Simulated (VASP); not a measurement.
Input:

```xyz
4
Lattice="1.6235 -2.8119 0.0000 1.6235 2.8119 0.0000 0.0000 0.0000 5.2098" Properties=species:S:1:pos:R:3 pbc="T T T"
Zn     1.6235    -0.9373     2.6064
Zn     1.6235     0.9373     0.0015
O      1.6235    -0.9373     4.5935
O      1.6235     0.9373     1.9886
```

Level of theory: r2SCAN meta-GGA, VASP's PBE PAW potentials (set 64) (plane waves; VASP). Run with 600 eV cut-off, 8×8×4 Γ-centred mesh, Gaussian smearing of 0.050 eV, potentials Zn O.

The relaxation starts from this cell, which is not at zero pressure at this level but slightly stretched (about -0.3 GPa); other phases were not tried.

Problem. The cell is relaxed at 5 GPa. What happens?

Solution. The volume per atom goes from 11.89 to 11.50 Å³ (-3.3 %), and the cell becomes a = b = 3.210 Å, c = 5.154 Å, α = β = 90.00°, γ = 120.00°, space group P6_3mc.

Failed runs are left out, and for metals the shear rows, which the mesh's noise covers.

The compound is ZnO in the wurtzite structure.
